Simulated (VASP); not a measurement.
Method: G0W0 on PBE orbitals, VASP's PBE PAW potentials (set 64) (plane waves; VASP).

A VASP calculation is set up with these files.

File POSCAR:
```
Si
1
    3.8313200000     0.0000000000     0.0000000000
   -1.9156600000     3.3180200000     0.0000000000
    0.0000000000     0.0000000000     6.3326200000
Si
4
Direct
  0.3333330000   0.6666670000   0.0630100000
  0.6666670000   0.3333330000   0.9369900000
  0.6666670000   0.3333330000   0.5630100000
  0.3333330000   0.6666670000   0.4369900000
```

### INCAR
```
LCHARG = .FALSE.
ISMEAR = 0   ! Gaussian
NBANDS = 176
NBANDSGW = 16
SYSTEM = Si
LREAL = .FALSE.   ! projection in real space or not
ENCUTGW = 170
ALGO = EVGW0
LWAVE = .FALSE.
SIGMA = 0.01   ! width (eV)
LASPH = .TRUE.   ! aspherical one-centre terms
GGA = PE
LSPECTRALGW = .TRUE.
NOMEGA = 64
NELMGW = 1
PREC = Normal
ENCUT = 350
```

KPOINTS:
```
kpoints
0
Gamma
4 4 2
0 0 0
```

POTCAR, in this order: Si_GW (PBE.64 set). Program: vasp_std. Read from the step before: WAVECAR, WAVEDER.

Output of the run:

**OSZICAR**
```
energies w=
    0.000    0.000    0.203    0.000    0.406    0.000    0.608    0.000
    0.809    0.000    1.008    0.000    1.205    0.000    1.399    0.000
    1.591    0.000    1.780    0.000    1.967    0.000    2.151    0.000
    2.332    0.000    2.511    0.000    2.688    0.000    2.863    0.000
    3.036    0.000    3.207    0.000    3.377    0.000    3.547    0.000
    3.715    0.000    3.884    0.000    4.053    0.000    4.223    0.000
    4.394    0.000    4.566    0.000    4.741    0.000    4.918    0.000
    5.099    0.000    5.283    0.000    5.472    0.000    5.667    0.000
    5.867    0.000    6.074    0.000    6.290    0.000    6.515    0.000
    6.751    0.000    6.999    0.000    7.261    0.000    7.538    0.000
    7.835    0.000    8.153    0.000    8.494    0.000    8.865    0.000
    9.268    0.000    9.710    0.000   10.199    0.000   10.742    0.000
   11.350    0.000   12.038    0.000   12.824    0.000   13.731    0.000
   14.790    0.000   16.045    0.000   17.555    0.000   19.408    0.000
   21.735    0.000   24.744    0.000   28.780    0.000   34.470    0.000
   43.076    0.000   57.578    0.000   87.100    0.000  179.620    0.000
NQ=   1    0.0000    0.0000    0.0000,
 performed        131000 updates of chi_q(r,r)
NQ=   2    0.2500   -0.0000    0.0000,
 performed        397000 updates of chi_q(r,r)
NQ=   3    0.5000   -0.0000    0.0000,
 performed        595000 updates of chi_q(r,r)
NQ=   4    0.2500    0.2500    0.0000,
 performed        861000 updates of chi_q(r,r)
NQ=   5    0.0000    0.0000    0.5000,
 performed        992000 updates of chi_q(r,r)
NQ=   6    0.2500   -0.0000    0.5000,
 performed       1258000 updates of chi_q(r,r)
NQ=   7    0.5000   -0.0000    0.5000,
 performed       1456000 updates of chi_q(r,r)
NQ=   8    0.2500    0.2500    0.5000,
 performed       1722000 updates of chi_q(r,r)
 resolving degeneracies of screened two electron integrals
```

### OUTCAR
```


 k-point   1 :       0.0000    0.0000    0.0000
  band No.  KS-energies  QP-energies   sigma(KS)   V_xc(KS)     V^pw_x(r,r')   Z            occupation Imag(sigma)

      1      -6.5105      -6.8549     -10.9850     -10.4521     -17.4976       0.6464       2.0000       1.1814
      2      -4.2251      -4.6039     -11.4045     -10.8448     -16.8900       0.6769       2.0000       0.8163
      3      -1.5342      -1.9332     -10.7617     -10.1852     -14.8707       0.6922       2.0000       0.4181
      4       4.1697       3.6892     -11.7668     -11.1223     -13.2481       0.7454       2.0000       0.0523
      5       4.1697       3.6892     -11.7668     -11.1223     -13.2481       0.7454       2.0000       0.0523
      6       5.3352       4.9417     -11.8579     -11.3368     -12.6728       0.7551       2.0000       0.0359
      7       5.6915       5.2692     -12.0988     -11.5401     -13.0532       0.7559       2.0000       0.0379
      8       5.6915       5.2692     -12.0988     -11.5401     -13.0532       0.7559       2.0000       0.0379
      9       6.7081       6.8312      -9.9465     -10.1084      -5.8349       0.7605       0.0000      -0.0604
     10       7.6829       7.8065      -9.7388      -9.9031      -5.5088       0.7525       0.0000      -0.0692
     11       7.6829       7.8065      -9.7388      -9.9031      -5.5088       0.7525       0.0000      -0.0692
     12       8.0251       8.1872      -9.9973     -10.2136      -5.5492       0.7495       0.0000      -0.0727
     13       9.1858       9.4816     -10.7912     -11.1919      -5.8933       0.7382       0.0000      -0.0943
     14       9.8516      10.0439      -9.9198     -10.1794      -5.0606       0.7412       0.0000      -0.1090
     15       9.8516      10.0439      -9.9198     -10.1794      -5.0606       0.7412       0.0000      -0.1090
     16      11.6119      11.8238      -9.3190      -9.6006      -4.3217       0.7523       0.0000      -0.1627

 k-point   2 :       0.2500   -0.0000    0.0000
  band No.  KS-energies  QP-energies   sigma(KS)   V_xc(KS)     V^pw_x(r,r')   Z            occupation Imag(sigma)

      1      -5.7965      -6.1628     -11.0700     -10.5215     -17.2586       0.6678       2.0000       1.0839
      2      -3.4932      -3.8710     -11.4510     -10.8959     -16.5994       0.6806       2.0000       0.7015
      3      -1.3512      -1.7381     -11.1767     -10.6177     -15.2300       0.6920       2.0000       0.4043
      4       1.2608       0.7885     -10.7858     -10.1276     -13.2265       0.7176       2.0000       0.1370
      5       2.5261       2.0935     -11.7553     -11.1589     -13.7911       0.7253       2.0000       0.0894
      6       3.2247       2.7363     -11.4548     -10.7910     -13.2261       0.7357       2.0000       0.0658
      7       4.2879       3.8882     -11.3702     -10.8371     -12.4185       0.7498       2.0000       0.0439
      8       4.8173       4.3753     -11.8403     -11.2510     -13.0532       0.7501       2.0000       0.0454
      9       6.7212       6.7428      -9.4379      -9.4662      -5.4601       0.7633       0.0000      -0.0591
     10       8.6991       8.8784     -10.0691     -10.3093      -5.4327       0.7464       0.0000      -0.0838
     11       8.7090       8.8593      -9.7510      -9.9524      -5.1328       0.7462       0.0000      -0.0841
     12       8.8564       8.9923      -9.8497     -10.0323      -5.2676       0.7447       0.0000      -0.0896
     13       9.2669       9.3138      -9.3844      -9.4468      -4.7809       0.7518       0.0000      -0.0949
     14      10.8332      10.8925      -9.9947     -10.0739      -5.0285       0.7492       0.0000      -0.1530
     15      11.7387      11.8270      -9.4039      -9.5217      -4.1951       0.7502       0.0000      -0.1944
     16      12.1355      12.3137     -10.2874     -10.5317      -4.7251       0.7294       0.0000      -0.2289

 k-point   3 :       0.5000   -0.0000    0.0000
  band No.  KS-energies  QP-energies   sigma(KS)   V_xc(KS)     V^pw_x(r,r')   Z            occupation Imag(sigma)

      1      -4.3267      -4.6897     -11.3195     -10.7812     -16.8632       0.6743       2.0000       0.8348
      2      -2.7529      -3.1436     -11.1699     -10.6089     -15.9257       0.6965       2.0000       0.6026
      3      -1.9422      -2.3281     -11.6675     -11.1083     -16.0612       0.6901       2.0000       0.4753
      4      -0.2890      -0.7223     -11.4545     -10.8324     -14.9297       0.6964       2.0000       0.2701
      5       1.0198       0.5654     -10.7431     -10.1000     -13.3920       0.7066       2.0000       0.1556
      6       2.6314       2.1294     -11.3684     -10.6781     -13.4310       0.7272       2.0000       0.0806
      7       2.6966       2.2515     -10.7256     -10.1216     -12.3053       0.7369       2.0000       0.0718
      8       4.2496       3.7836     -11.7714     -11.1455     -13.2392       0.7446       2.0000       0.0528
      9       6.0988       6.1029      -9.0514      -9.0568      -5.1390       0.7696       0.0000      -0.0560
     10       8.0280       8.1609      -9.6435      -9.8191      -5.2517       0.7569       0.0000      -0.0721
     11       8.6800       8.6458      -9.5119      -9.4666      -5.1916       0.7565       0.0000      -0.0799
     12       8.7956       8.9137      -9.5173      -9.6749      -4.9530       0.7492       0.0000      -0.0858
     13      10.1021      10.2963     -10.2234     -10.4882      -5.0768       0.7337       0.0000      -0.1323
     14      11.7391      11.8851     -10.1144     -10.3175      -4.4015       0.7191       0.0000      -0.2184
     15      12.1573      12.2057      -9.8616      -9.9265      -4.6024       0.7449       0.0000      -0.2066
     16      13.8322      13.7030      -8.6607      -8.4893      -2.9109       0.7531       0.0000      -0.3285

 k-point   4 :       0.2500    0.2500    0.0000
  band No.  KS-energies  QP-energies   sigma(KS)   V_xc(KS)     V^pw_x(r,r')   Z            occupation Imag(sigma)

      1      -4.4891      -4.8532     -11.2251     -10.6863     -16.8400       0.6759       2.0000       0.8666
      2      -2.2769      -2.6579     -11.4835     -10.9302     -16.0313       0.6885       2.0000       0.5268
      3      -2.1281      -2.5177     -11.5824     -11.0172     -16.0582       0.6895       2.0000       0.4983
      4       0.3910      -0.0314     -11.7707     -11.1710     -14.9181       0.7043       2.0000       0.2154
      5       1.0680       0.5774     -10.5884      -9.9045     -13.0737       0.7174       2.0000       0.1416
      6       1.2747       0.8066     -10.6741     -10.0196     -13.1169       0.7151       2.0000       0.1366
      7       2.9251       2.4502     -11.1503     -10.5041     -12.9271       0.7350       2.0000       0.0738
      8       3.0601       2.6163     -11.1201     -10.5187     -12.6966       0.7380       2.0000       0.0657
      9       7.0460       7.0177      -8.7993      -8.7624      -4.7485       0.7670       0.0000      -0.0614
     10       9.4908       9.5194      -9.8167      -9.8549      -5.1598       0.7474       0.0000      -0.1054
     11       9.9034      10.0292      -9.7798      -9.9494      -4.6936       0.7413       0.0000      -0.1365
     12       9.9524      10.1364     -10.1843     -10.4350      -5.0809       0.7338       0.0000      -0.1268
     13      10.4789      10.5337      -9.6842      -9.7567      -4.9212       0.7543       0.0000      -0.1241
     14      11.3852      11.4930     -10.1113     -10.2568      -4.9929       0.7412       0.0000      -0.1661
     15      11.7753      11.9851     -10.3481     -10.6348      -4.7683       0.7317       0.0000      -0.2165
     16      12.2269      12.3126     -10.1066     -10.2227      -4.7484       0.7381       0.0000      -0.2177

 k-point   5 :       0.0000    0.0000    0.5000
  band No.  KS-energies  QP-energies   sigma(KS)   V_xc(KS)     V^pw_x(r,r')   Z            occupation Imag(sigma)

      1      -5.7223      -6.0929     -11.0866     -10.5306     -17.2361       0.6666       2.0000       1.0605
      2      -5.7223      -6.0929     -11.0866     -10.5306     -17.2361       0.6666       2.0000       1.0605
      3       1.4510       1.0227     -11.2621     -10.6619     -13.7363       0.7135       2.0000       0.1358
      4       1.4510       1.0227     -11.2621     -10.6619     -13.7363       0.7135       2.0000       0.1358
      5       4.7624       4.3118     -11.8296     -11.2290     -13.0624       0.7502       2.0000       0.0454
      6       4.7624       4.3118     -11.8296     -11.2290     -13.0624       0.7502       2.0000       0.0454
      7       4.7624       4.3118     -11.8296     -11.2290     -13.0624       0.7502       2.0000       0.0454
      8       4.7624       4.3118     -11.8296     -11.2290     -13.0624       0.7502       2.0000       0.0454
      9       7.4855       7.6264      -9.9816     -10.1680      -5.6847       0.7558       0.0000      -0.0674
     10       7.4855       7.6264      -9.9816     -10.1680      -5.6847       0.7558       0.0000      -0.0674
     11       8.6615       8.8007      -9.7627      -9.9487      -5.2305       0.7485       0.0000      -0.0861
     12       8.6615       8.8007      -9.7627      -9.9487      -5.2305       0.7485       0.0000      -0.0861
     13       8.6615       8.8007      -9.7627      -9.9487      -5.2305       0.7485       0.0000      -0.0861
     14       8.6615       8.8007      -9.7627      -9.9487      -5.2305       0.7485       0.0000      -0.0861
     15      12.4998      12.6839     -10.6858     -10.9376      -5.0184       0.7309       0.0000      -0.2494
     16      12.4998      12.6839     -10.6858     -10.9376      -5.0184       0.7309       0.0000      -0.2494

 k-point   6 :       0.2500   -0.0000    0.5000
  band No.  KS-energies  QP-energies   sigma(KS)   V_xc(KS)     V^pw_x(r,r')   Z            occupation Imag(sigma)

      1      -5.0160      -5.3776     -11.1320     -10.6006     -16.9948       0.6804       2.0000       0.9637
      2      -5.0160      -5.3776     -11.1320     -10.6006     -16.9948       0.6804       2.0000       0.9637
      3       0.7655       0.3434     -11.5765     -10.9790     -14.4943       0.7066       2.0000       0.1844
      4       0.7655       0.3434     -11.5765     -10.9790     -14.4943       0.7066       2.0000       0.1844
      5       2.7787       2.3274     -11.0219     -10.4072     -12.7390       0.7341       2.0000       0.0727
...
```
(Selected blocks of OUTCAR.)

The mesh is coarse and the basis finite, so the quasiparticle values are not converged. VASP warned that its frequency grid is unfit for quasiparticle energies.

The structure comes from a computed database's Si entry (P6_3/mmc); how it stands against other phases isn't given here. The cell was not relaxed at this level. The k-mesh is coarse (spacing up to 0.50 per Å, 2π included), so the numbers may not be converged in it.
